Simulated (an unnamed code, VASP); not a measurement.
# NaBeBr3: VASP beside the unnamed code

Wanted: the spread between two codes on one cell, functional and k mesh. The cell is generated by rule, not measured, and may not be a known phase. The cell is taken from a series of runs on this material, whose earlier steps may have relaxed, scaled, displaced or heated it; both programs get it as it stands.

Main program and level: unnamed code; plane waves, with VASP 6.6.1 beside it; PBE.

The structure was built from a prototype and need not be the compound's stable phase.

### 1. The starting structure

The structure is cubic, space group Pm-3m (No. 221). The conventional cell has a = 4.939 Å, b = 4.939 Å, c = 4.939 Å, α = 90.00°, β = 90.00°, γ = 90.00°. Na has 12 Br at 3.49 Å nearest. Be has 6 Br at 2.47 Å nearest. Nearest to Br lie 2 Be at 2.47 Å and 4 Na at 3.49 Å. Farther neighbours and most contacts between anions are not listed.

Structure file:

```cif
data_structure
_symmetry_space_group_name_H-M 'Pm-3m'
_symmetry_Int_Tables_number 221
_cell_length_a 4.9389
_cell_length_b 4.9389
_cell_length_c 4.9389
_cell_angle_alpha 90.000
_cell_angle_beta 90.000
_cell_angle_gamma 90.000
_cell_volume 120.48
loop_
_atom_site_label
_atom_site_type_symbol
_atom_site_symmetry_multiplicity
_atom_site_Wyckoff_symbol
_atom_site_fract_x
_atom_site_fract_y
_atom_site_fract_z
_atom_site_occupancy
Na1 Na 1 a 0.00000 0.00000 0.00000 1
Be1 Be 1 b 0.50000 0.50000 0.50000 1
Br1 Br 3 c 0.50000 0.50000 0.00000 1
```

### 2. The unnamed code: relaxation of cell and atoms, PBE

Unnamed-code runs on norm-conserving files, of PseudoDojo where its log says so.

The relaxed volume is the usual yardstick between codes: in a stiff, nearly cubic crystal its relative difference is about their pressure difference at one cell divided by the bulk modulus.

input.yaml

```yaml
crystal:
  lattice:
    - [4.9389413651, 0.0, 0.0]
    - [0.0, 4.9389413651, 0.0]
    - [0.0, 0.0, 4.9389413651]
  atoms:
    - { symbol: Na, position: [0.0, 0.0, 0.0] }
    - { symbol: Be, position: [0.5, 0.5, 0.5] }
    - { symbol: Br, position: [0.5, 0.5, 0.0] }
    - { symbol: Br, position: [0.5, 0.0, 0.5] }
    - { symbol: Br, position: [0.0, 0.5, 0.5] }
kpoints:
  mp_grid: { grid: [4, 4, 4] }
hamiltonian:
  xc: pbe
  pseudopotentials: { kind: nc, accuracy: standard }
scf:
  occupations: { method: gaussian, width: 0.02 }
output:
  forces: true
  stress: true
  eigenvalues: true
relax:
  adjacent_minimum: "off"
  f_tol: 0.003
  max_steps: 80
  cell: { stress_tol: 0.03 }
```

Run with:

```console
> dft run input.yaml --threads 4 --pin off --max-ram 8192MiB --backend cpu --events-out ev --progress --plain --runs-dir out
```

Numbers of over 12 decimals in the logs are rounded to 6 here.

The program printed:

```text
Engine: dft, aarch64-unknown-linux-gnu
Pseudopotentials: kind: nc
Pseudopotential: Na, nc, valence charge 9, recommended cutoff 1197.300995 eV (normal), Na.nc.paw (PseudoDojo's, or run here from an input of PseudoDojo's; its table is named by hamiltonian.pseudopotentials.accuracy)
Pseudopotential: Be, nc, valence charge 4, recommended cutoff 1197.300995 eV (normal), Be.nc.paw (PseudoDojo's, or run here from an input of PseudoDojo's; its table is named by hamiltonian.pseudopotentials.accuracy)
Pseudopotential: Br, nc, valence charge 7, recommended cutoff 625.861884 eV (normal), Br.nc.paw (PseudoDojo's, or run here from an input of PseudoDojo's; its table is named by hamiltonian.pseudopotentials.accuracy)
Functional definition: PBE
  parameter kappa = 0.804
  parameter beta = 0.066725
  exchange = pbe_x(kappa = kappa, mu = beta*pi^2/3)
  correlation = pbe_c(beta = beta)
Crystal: 5 atoms, lattice volume = 120.476 Å³
Basis set: ecut = 1197.300995 eV, 11363 PW (Γ), exchange–correlation on 120×120×120 points (8 copies of the dense FFT grid, shifted against one another)
Bands: 22, of which v1, the nominal top of the filled ones, is band 17 counted from 1 (16 counted from 0)
Symmetry: 48 space group operations
Space group: Pm-3m (ITA 221), of the structure as read, at distance tolerance 4.9e-5 Å
k-points: 10 of 64
Non-local potential: Na, projectors of the file, l = 0: 2, l = 1: 2
Non-local potential: Be, projectors of the file, l = 0: 2, l = 1: 2
Non-local potential: Br, projectors of the file, l = 0: 2, l = 1: 2, l = 2: 2
Initial density: superposition of atomic densities (chi_scale 0.1, normalization cell, long waves kept (reshape's long-wave potential 0.01 eV rms))
Initial wavefunctions: pseudopotential atomic-orbital guess
Functional: x = pbe(κ = 0.804, μ = 0.219515), c = pbe(β = 0.066725)
SCF iter   1: F=—  HF=-2913.745813 eV  |F-HF|=—  |Δ(HF+E_count)|=         —  Δρ=5.64e-2  dr2=2.53e0  ethr=3.10e-3  ⟨swp⟩=8.3  Hψ=1321  notcnv=0
preconditioner: auto → Resta (q_TF=auto, 2.210 Å⁻¹)  ε∞=3.6  [insulator: Δε(μ)=1.061 eV  Ē_g=10.286 eV  σ=0.020 eV  W_gap=1.00  n_scr=26 (ndim 8)  ℏωp=16.6 eV  f_vac=0.000  D(μ)=0.00/eV (n_scr^D=0)  ε∞_Penn≈3.6]
SCF iter   2: F=—  HF=-2912.664654 eV  |F-HF|=—  |Δ(HF+E_count)|=    1.08e0  Δρ=1.90e-2  dr2=5.33e-1  ethr=3.10e-3  ⟨swp⟩=3.0  Hψ=513  notcnv=0  defer=8
SCF iter   3: F=—  HF=-2912.396392 eV  |F-HF|=—  |Δ(HF+E_count)|=   2.68e-1  Δρ=6.31e-3  dr2=4.79e-2  ethr=1.57e-3  ⟨swp⟩=3.0  Hψ=428  notcnv=0  defer=10
SCF iter   4: F=—  HF=-2912.375936 eV  |F-HF|=—  |Δ(HF+E_count)|=   2.05e-2  Δρ=1.03e-3  dr2=9.22e-4  ethr=1.41e-4  ⟨swp⟩=3.6  Hψ=382  notcnv=0  defer=10
SCF iter   5: F=—  HF=-2912.376154 eV  |F-HF|=—  |Δ(HF+E_count)|=   2.18e-4  Δρ=2.70e-4  dr2=7.62e-5  ethr=2.71e-6  ⟨swp⟩=2.0  Hψ=426  notcnv=0  defer=10
SCF iter   6: F=—  HF=-2912.375838 eV  |F-HF|=—  |Δ(HF+E_count)|=   3.16e-4  Δρ=2.89e-5  dr2=1.14e-6  ethr=2.24e-7  ⟨swp⟩=2.3  Hψ=380  notcnv=0  defer=9
SCF iter   7: F=-2912.375840 eV  HF=-2912.375840 eV  |F-HF|=1.42e-7  |Δ(HF+E_count)|=   2.28e-6  Δρ=8.85e-6  dr2=8.24e-8  ethr=2.94e-10  ⟨swp⟩=12.7  Hψ=1328  notcnv=0
SCF 1 converged in 7 iterations: F = -2912.375840 eV  dr2 = 8.24e-8
relax step   1: F+E_penalty+E_count = -2912.37584015 eV  Δ(F+E_penalty+E_count) = +0.000e0 eV  max|allowed force component| = 7.619e-29 eV/Å  Δτ_max = 0.0000 Å  P = +0.336 GPa  Ω = 120.476 Å³  (7 SCF iters, dr2 threshold 1.00e-7 eV, accepted)
[...]
relax step   2: F+E_penalty+E_count = -2912.37700711 eV  Δ(F+E_penalty+E_count) = -1.167e-3 eV  max|allowed force component| = 2.113e-29 eV/Å  Δτ_max = 0.0000 Å  P = +0.013 GPa  Ω = 121.581 Å³  energy of the carried Pulay correction = -2.781e-5 eV  (5 SCF iters, dr2 threshold 2.83e-7 eV, accepted)
[...]
relax step   3: F+E_penalty+E_count = -2912.37703357 eV  Δ(F+E_penalty+E_count) = -2.646e-5 eV  max|allowed force component| = 6.715e-29 eV/Å  Δτ_max = 0.0000 Å  P = +0.013 GPa  Ω = 121.581 Å³  stress off target by 1.34e-2 GPa  SCF on the basis re-selected at this cell (its energy is not comparable with the rows above)  (6 SCF iters)
basis re-selected at this cell: Δ(F+E_penalty+E_count) = -2.646e-5 eV, ΔP = +0.000 GPa vs the last step (what re-selecting the basis moved, of the pressure what is left beyond the Pulay correction that the steps carried, after the strain that the cell walked since its last selection, with what the two solves' SCF thresholds leave and, on support functions, any second-order correction that the steps lacked; it is no m [...]
SCF converged after 6 iterations
Free energy (F): -2912.377034 eV
Harris-Foulkes:  -2912.377034 eV  (|F-HF|=6.82e-12)
Internal energy: -2912.377034 eV  (E = F + TS)
E sigma→0 (E₀):  -2912.377034 eV
Fermi energy:    3.806621 eV
--- Per-component energies (eV) ---
  E_band       = -458.349943
  E_kinetic    = 1346.732761
  E_local      = -2157.178382  (includes V_loc(G=0)·N_el)
  E_nonlocal   = -465.299879
  E_hartree    = 722.215837
  E_xc         = -676.449101
  E_vxc        = -627.036028  (∫ρ·V_xc dr)
  E_ewald      = -1682.398270
  E_smearing   = -0.000000  (= −TS)
  E_closure    = -0.000000  (closes the sum)
  Σ components = -2912.377034   (vs F -2912.377034, Δ=0.00e0)
--- Forces (eV/Å), atoms counted from 1 ---
  atom   1  Na    -0.00000000     0.00000000     0.00000000
  atom   2  Be     0.00000000    -0.00000000    -0.00000000
  atom   3  Br     0.00000000     0.00000000    -0.00000000
  atom   4  Br     0.00000000     0.00000000    -0.00000000
  atom   5  Br    -0.00000000    -0.00000000    -0.00000000
  max |Σ_I F_I| component: 8.50e-29 eV/Å
--- Stress (GPa, compression-positive) ---
        0.013424       0.000000      -0.000000
       -0.000000       0.013424       0.000000
       -0.000000       0.000000       0.013424
  P = ⅓ Tr σ = 0.0134 GPa (0.134 kbar)
--- Band table (eV; the first three rows and the last of 10) ---
  k-point 0: bands = [... 13 lower, 2.2067, 2.5632, 2.5632, 2.5632, 4.2921, 6.6056, 10.1786, 10.1786, ... 1 higher]
  k-point 1: bands = [... 13 lower, 1.9304, 2.0237, 2.4560, 2.4560, 5.2777, 7.5567, 9.9759, 10.7227, ... 1 higher]
  k-point 2: bands = [... 13 lower, 1.5518, 1.8562, 2.4405, 2.4405, 7.2438, 7.7475, 9.0416, 9.7097, ... 1 higher]
  k-point 9: bands = [... 13 lower, 2.3226, 3.3207, 3.3207, 3.3207, 6.9837, 7.2173, 7.2173, 7.2173, ... 1 higher]
--- Relaxed structure (2 steps of the walk, 2 accepted, 1 SCFs on fresh bases) ---
  F+E_penalty+E_count = -2912.37703357 eV   max|allowed force component| = 6.715e-29 eV/Å   (the final SCF, on the basis selected at the relaxed cell)
  cell:  # Å, volume = 121.5814 Å³
    - [4.953996, 0, 0]
    - [0, 4.953996, 0]
    - [0, 0, 4.953996]
  atoms:
    - { symbol: Na, position: [0, 0, 0] }
    - { symbol: Be, position: [0.5, 0.5, 0.5] }
    - { symbol: Br, position: [0.5, 0.5, 0] }
    - { symbol: Br, position: [0.5, 0, 0.5] }
    - { symbol: Br, position: [0, 0.5, 0.5] }
```

Elapsed: 4.9 s, on 4 threads of Arm Neoverse V2, shared host; peak memory 0.72 GiB.

Reading the cycles: dr2 is the Hartree energy of the density residual (eV), the measure of convergence; HF is the Harris–Foulkes estimate of the energy, which meets the free energy F at convergence.

### 3. VASP: relaxation of cell and atoms, PBE

The same cell, functional, mesh and smearing now go to VASP, with its own data sets.

Lines of VASP's logs that name or quote its potential files are left out.

INCAR

```
  PREC = Accurate
  ENCUT = 600
  EDIFF = 1E-6
  ISMEAR = 0
  SIGMA = 0.02
  LREAL = F
  LASPH = T
  NELM = 60
  ALGO = Normal
  ISIF = 3
  LWAVE = F
  LCHARG = F
  GGA = PE
  IBRION = 2
  NSW = 100
  EDIFFG = -0.003
```

POSCAR

```
NaBeBr3
1.0
    4.9389413651      0.0000000000      0.0000000000
    0.0000000000      4.9389413651      0.0000000000
    0.0000000000      0.0000000000      4.9389413651
Na Be Br
1 1 3
Direct
    0.0000000000      0.0000000000      0.0000000000
    0.5000000000      0.5000000000      0.5000000000
    0.5000000000      0.5000000000      0.0000000000
    0.5000000000      0.0000000000      0.5000000000
    0.0000000000      0.5000000000      0.5000000000
```

KPOINTS

```
Automatic mesh
0
Gamma
  4 4 4
```

PAW data sets: Na_pv, Be and Br (PBE family, release 64).

Run with:

```console
> mpirun -np 1 vasp_std > vasp.out
```

The program printed:

```text
[banner, memory and clock lines left out]
POSCAR found type information on POSCAR NaBeBr
 POSCAR found :  3 types and       5 ions
 LDA part: xc-table for (Slater+PW92), standard interpolation
 POSCAR, INCAR and KPOINTS ok, starting setup
 FFT: planning ... GRIDC
 FFT: planning ... GRID_SOFT
 FFT: planning ... GRID
 WAVECAR not read
 entering main loop
N       E                     dE             d eps       ncg     rms          rms(c)
DAV:   1     0.253232547380E+03    0.25323E+03   -0.14443E+04   380   0.161E+03
DAV:   2     0.135478815829E+02   -0.23968E+03   -0.23087E+03   471   0.332E+02
DAV:   3    -0.138286086911E+02   -0.27376E+02   -0.25706E+02   463   0.111E+02
DAV:   4    -0.146600284483E+02   -0.83142E+00   -0.82933E+00   460   0.209E+01
DAV:   5    -0.146725099315E+02   -0.12481E-01   -0.12478E-01   473   0.277E+00    0.534E+00
DAV:   6    -0.143747351241E+02    0.29777E+00   -0.50557E-01   428   0.354E+00    0.332E+00
DAV:   7    -0.143275332005E+02    0.47202E-01   -0.26776E-01   460   0.280E+00    0.112E+00
DAV:   8    -0.143257226788E+02    0.18105E-02   -0.21368E-02   416   0.974E-01    0.154E-01
DAV:   9    -0.143256095422E+02    0.11314E-03   -0.84365E-04   450   0.226E-01    0.506E-02
DAV:  10    -0.143256200651E+02   -0.10523E-04   -0.44155E-04   438   0.159E-01    0.150E-02
DAV:  11    -0.143256103279E+02    0.97372E-05   -0.45960E-05   428   0.415E-02    0.447E-03
DAV:  12    -0.143256105071E+02   -0.17920E-06   -0.20237E-06   393   0.109E-02
   1 F= -.14325611E+02 E0= -.14325611E+02  d E =-.143256E+02
       N       E                     dE             d eps       ncg     rms          rms(c)
DAV:   1    -0.143365037506E+02   -0.10893E-01   -0.21804E-01   415   0.419E+00    0.550E-01
DAV:   2    -0.143286142515E+02    0.78895E-02   -0.13430E-02   415   0.844E-01    0.229E-01
DAV:   3    -0.143270052592E+02    0.16090E-02   -0.56723E-03   401   0.490E-01    0.962E-02
DAV:   4    -0.143269315633E+02    0.73696E-04   -0.97033E-05   416   0.756E-02    0.578E-02
DAV:   5    -0.143268979910E+02    0.33572E-04   -0.34038E-05   426   0.386E-02    0.108E-02
DAV:   6    -0.143268983692E+02   -0.37824E-06   -0.15120E-06   412   0.982E-03
   2 F= -.14326898E+02 E0= -.14326898E+02  d E =-.128786E-02
       N       E                     dE             d eps       ncg     rms          rms(c)
DAV:   1    -0.143276973336E+02   -0.79934E-03   -0.16712E-02   415   0.116E+00    0.153E-01
DAV:   2    -0.143270959471E+02    0.60139E-03   -0.10252E-03   412   0.233E-01    0.633E-02
DAV:   3    -0.143269725985E+02    0.12335E-03   -0.43159E-04   401   0.135E-01    0.264E-02
DAV:   4    -0.143269657752E+02    0.68233E-05   -0.74030E-06   402   0.210E-02    0.157E-02
DAV:   5    -0.143269621871E+02    0.35882E-05   -0.25935E-06   401   0.107E-02    0.301E-03
DAV:   6    -0.143269622983E+02   -0.11120E-06   -0.10563E-07   208   0.272E-03
   3 F= -.14326962E+02 E0= -.14326962E+02  d E =-.135179E-02
[... lines that VASP prints between these steps are left out, but for these:]
 reached required accuracy - stopping structural energy minimisation
```

From OUTCAR (step 3):

```text
 ion  position               nearest neighbor table
   1  0.000  0.000  0.000-
   2  0.500  0.500  0.500-   3 2.47   4 2.47   5 2.47   3 2.47   4 2.47   5 2.47
   3  0.500  0.500  0.000-   2 2.47   2 2.47
   4  0.500  0.000  0.500-   2 2.47   2 2.47
   5  0.000  0.500  0.500-   2 2.47   2 2.47

----------------------------------------------------------------------------------------

  volume of cell :     120.4763

  direct lattice vectors                    reciprocal lattice vectors
     4.938941365  0.000000000  0.000000000     0.202472539  0.000000000  0.000000000
     0.000000000  4.938941365  0.000000000     0.000000000  0.202472539  0.000000000
     0.000000000  0.000000000  4.938941365     0.000000000  0.000000000  0.202472539

 Following reciprocal coordinates:
            Coordinates               Weight
  0.000000  0.000000  0.000000      1.000000
  0.250000  0.000000  0.000000      6.000000
  0.500000  0.000000  0.000000      3.000000
  0.250000  0.250000  0.000000     12.000000
  0.500000  0.250000  0.000000     12.000000
  0.500000  0.500000  0.000000      3.000000
  0.250000  0.250000  0.250000      8.000000
  0.500000  0.250000  0.250000     12.000000
  0.500000  0.500000  0.250000      6.000000
  0.500000  0.500000  0.500000      1.000000
   k-points           NKPTS =     10   k-points in BZ     NKDIM =     10   number of bands    NBANDS=     19
   number of dos      NEDOS =    301   number of ions     NIONS =      5
   total plane-waves  NPLWV =  64000
   dimension x,y,z NGX =    40 NGY =   40 NGZ =   40
   dimension x,y,z NGXF=    80 NGYF=   80 NGZF=   80
   ions per type =               1   1   3
   NGX,Y,Z   is equivalent  to a cutoff of  13.46, 13.46, 13.46 a.u.
   NGXF,Y,Z  is equivalent  to a cutoff of  26.93, 26.93, 26.93 a.u.
 SYSTEM =  unknown system
[...]
val. band max:        1.1904514151   @ k =   0.5000   0.5000   0.5000
 cond. band min:       2.1608861895   @ k =   0.0000   0.0000   0.0000
 fundamental gap:      0.9704347744
 Fermi energy:         1.3466593516

 k-point     1 :       0.0000    0.0000    0.0000
  band No.  band energies     occupation
      1     -22.2049      2.00000
      2     -22.2049      2.00000
      3     -22.2049      2.00000
      4     -13.5455      2.00000
      5     -12.2342      2.00000
      6     -12.2342      2.00000
      7      -3.1783      2.00000
      8      -3.1783      2.00000
      9      -3.1783      2.00000
     10       0.0778      2.00000
     11       0.0778      2.00000
     12       0.0778      2.00000
     13       0.4384      2.00000
     14       0.4384      2.00000
     15       0.4384      2.00000
     16       2.1609      0.00000
     17       4.4758      0.00000
     18       8.0419      0.00000
     19       8.0419      0.00000

 k-point     2 :       0.2500    0.0000    0.0000
  band No.  band energies     occupation
      1     -22.2053      2.00000
      2     -22.2048      2.00000
      3     -22.2048      2.00000
      4     -13.4026      2.00000
      5     -12.4313      2.00000
      6     -12.2275      2.00000
      7      -3.0237      2.00000
      8      -3.0237      2.00000
      9      -2.9033      2.00000
     10      -0.4543      2.00000
     11      -0.1976      2.00000
     12      -0.1976      2.00000
     13      -0.1049      2.00000
     14       0.3300      2.00000
     15       0.3300      2.00000
     16       3.1488      0.00000
     17       5.4257      0.00000
     18       7.8425      0.00000
     19       8.5851      0.00000

 k-point     3 :       0.5000    0.0000    0.0000
  band No.  band energies     occupation
      1     -22.2057      2.00000
      2     -22.2048      2.00000
      3     -22.2048      2.00000
      4     -13.1594      2.00000
      5     -12.7274      2.00000
      6     -12.2207      2.00000
      7      -2.8312      2.00000
      8      -2.8312      2.00000
      9      -2.4391      2.00000
     10      -1.3111      2.00000
     11      -0.5759      2.00000
     12      -0.5759      2.00000
     13      -0.2721      2.00000
     14       0.3138      2.00000
     15       0.3138      2.00000
     16       5.1135      0.00000
     17       5.6199      0.00000
     18       6.9117      0.00000
     19       7.5760      0.00000

------------------------ aborting loop because EDIFF is reached ----------------------------------------

  FORCE on cell =-STRESS in cart. coord.  units (eV):
  Direction    XX          YY          ZZ          XY          YZ          ZX
  --------------------------------------------------------------------------------------
  augment    24.11160    24.11160    24.11160     0.00000    -0.00000     0.00000
  -------------------------------------------------------------------------------------
  Total        0.0001346      0.0001346      0.0001346      0.0000000      0.0000000      0.0000000
  in kB        0.0017725      0.0017725      0.0017725      0.0000000      0.0000000      0.0000000
  external PRESSURE =       0.0017725 kB  Pullay stress =       0.0000000 kB

 VOLUME and BASIS-vectors are now :
 -----------------------------------------------------------------------------
  energy-cutoff  :      600.00
  volume of cell :      121.70
      direct lattice vectors                 reciprocal lattice vectors
     4.955621282 -0.000000000  0.000000000     0.201791046  0.000000000  0.000000000
    -0.000000000  4.955621282  0.000000000     0.000000000  0.201791046  0.000000000
    -0.000000000 -0.000000000  4.955621282    -0.000000000 -0.000000000  0.201791046

 POSITION                                       TOTAL-FORCE (eV/Angst)
 -----------------------------------------------------------------------------------
      0.00000      0.00000      0.00000         0.000000      0.000000      0.000000
      2.47781      2.47781      2.47781         0.000000      0.000000      0.000000
      2.47781      2.47781      0.00000        -0.000000      0.000000      0.000000
      2.47781     -0.00000      2.47781        -0.000000     -0.000000      0.000000
     -0.00000      2.47781      2.47781         0.000000     -0.000000      0.000000
 -----------------------------------------------------------------------------------
    total drift:                                0.000000     -0.000000     -0.000000

  FREE ENERGIE OF THE ION-ELECTRON SYSTEM (eV)
  ---------------------------------------------------
  free  energy   TOTEN  =       -14.3269622983 eV

  energy  without entropy=      -14.3269622983  energy(sigma->0) =      -14.32696230

 reached required accuracy - stopping structural energy minimisation

[... 7 further parts left out ...]
```

CONTCAR:

```
NaBeBr3
   1.00000000000000
     4.9556212815208749   -0.0000000000000000    0.0000000000000000
    -0.0000000000000000    4.9556212815208749    0.0000000000000000
    -0.0000000000000000   -0.0000000000000000    4.9556212815208749
  Na              Be              Br
     1     1     3
Direct
     0.0000000000000000    0.0000000000000000    0.0000000000000000
     0.5000000000000000    0.5000000000000000    0.5000000000000000
     0.5000000000000000    0.5000000000000000    0.0000000000000000
     0.5000000000000000    0.0000000000000000    0.5000000000000000
     0.0000000000000000    0.5000000000000000    0.5000000000000000
```

### 4. Comparison

Known differences besides the potentials themselves: the data sets hold 34 valence electrons in the unnamed code (on norm-conserving files, of PseudoDojo where its log says so) and 30 in VASP; the cutoff is 1197.3 eV in the unnamed code and 600 eV in VASP; the unnamed code adds a Pulay correction to the stress that steers its cell, VASP none. Total energies have different zeros and are not compared.

Compared:

| quantity | unnamed code | VASP | difference |
| --- | --- | --- | --- |
| volume (Å³) | 121.58 | 121.70 | -0.10 % |
| edge a after relaxation, in the typed setting (Å) | 4.954 | 4.956 | -0.03 % |

### 5. Outcome

| Quantity | Value |
| --- | --- |
| difference in volume (relaxation of cell and atoms, PBE) | -0.098 % |

In words: The difference in volume is -0.098 % (relaxation of cell and atoms, PBE), within the 1.2 % picked in this series as the mark of a large difference, as far as the stopping tolerances let one tell. The data sets hold unlike numbers of valence electrons (34 in the unnamed code and 30 in VASP), so part of the differences may come from the potentials. How closely two codes agree says nothing of how well the functional describes the real material.

[Lines on the potential files, build, host, timing and source positions are cut from VASP's logs without a mark.]

[Logs are printed without paths, hosts, clocks, repeated set-up lines and the standing remarks that a program may print on its own settings, such as how far it seeks lower states.]

[Hosts, paths, dates, database ids (printed as entryN), source tags and the programs' standing remarks are cut or masked in the printed files.]

[VASP runs that did not converge can be left out without a line of their own.]
